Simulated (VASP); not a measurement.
A convergence study with VASP on ZnS (space group no. 216 when undisturbed): a few settings are varied, all else stays as given below, so the limit is that of these other settings. One atom is moved off its site, so that forces are finite.

```yaml
crystal:
  lattice:
    - [0.00000, 2.71853, 2.71853]
    - [2.71853, 0.00000, 2.71853]
    - [2.71853, 2.71853, 0.00000]
  atoms:
    - { symbol: Zn, position: [0.00531, 0.00531, 0.00531] }
    - { symbol: S, position: [0.25000, 0.25000, 0.25000] }
```

Method: PBE GGA, VASP's PBE PAW potentials (set 64) (plane waves; VASP). The last row used: 300 eV cut-off, 8×8×8 Γ-centred mesh, Fermi-Dirac smearing of 0.020 eV, potentials Zn S.

Gaps are read on the run's mesh, which can miss a band edge.

```json
[
 {"setting": "EDIFF = 1E-01", "E (eV/atom)": "-3.4208", "pressure (GPa)": "3.29", "gap on the mesh (eV)": "1.964", "irreducible k-points": "65"},
 {"setting": "EDIFF = 1E-02", "E (eV/atom)": "-3.4205", "pressure (GPa)": "0.35", "gap on the mesh (eV)": "1.980", "irreducible k-points": "65"},
 {"setting": "EDIFF = 1E-03", "E (eV/atom)": "-3.4205", "pressure (GPa)": "0.45", "gap on the mesh (eV)": "1.980", "irreducible k-points": "65"},
 {"setting": "EDIFF = 1E-04", "E (eV/atom)": "-3.4207", "pressure (GPa)": "0.17", "gap on the mesh (eV)": "2.002", "irreducible k-points": "65"},
 {"setting": "EDIFF = 1E-05", "E (eV/atom)": "-3.4207", "pressure (GPa)": "0.31", "gap on the mesh (eV)": "2.002", "irreducible k-points": "65"},
 {"setting": "EDIFF = 1E-06", "E (eV/atom)": "-3.4207", "pressure (GPa)": "0.26", "gap on the mesh (eV)": "2.002", "irreducible k-points": "65"},
 {"setting": "EDIFF = 1E-07", "E (eV/atom)": "-3.4207", "pressure (GPa)": "0.26", "gap on the mesh (eV)": "2.002", "irreducible k-points": "65"},
 {"setting": "EDIFF = 1E-08", "E (eV/atom)": "-3.4207", "pressure (GPa)": "0.26", "gap on the mesh (eV)": "2.002", "irreducible k-points": "65"},
 {"setting": "EDIFF = 1E-10", "E (eV/atom)": "-3.4207", "pressure (GPa)": "0.26", "gap on the mesh (eV)": "2.002", "irreducible k-points": "65"},
 {"setting": "EDIFF = 1E-12", "E (eV/atom)": "-3.4207", "pressure (GPa)": "0.26", "gap on the mesh (eV)": "2.002", "irreducible k-points": "65"}
]
```

The pressure needs a tighter threshold than the energy: at EDIFF = 1E-01 the energy is -3.4208 eV/atom against -3.4207 in the limit, but the pressure is 3.29 GPa against 0.26. The scatter of the pressure down to EDIFF = 1E-05 is what the unfinished self-consistency leaves, not a trend.

Left out are rungs that failed or repeat a setting and relaxations that didn't move; long series are thinned to 24 rows.

The structure is a typed ZnS crystal (space group no. 216). The cell was not relaxed at this level, it is distorted from the ideal structure.
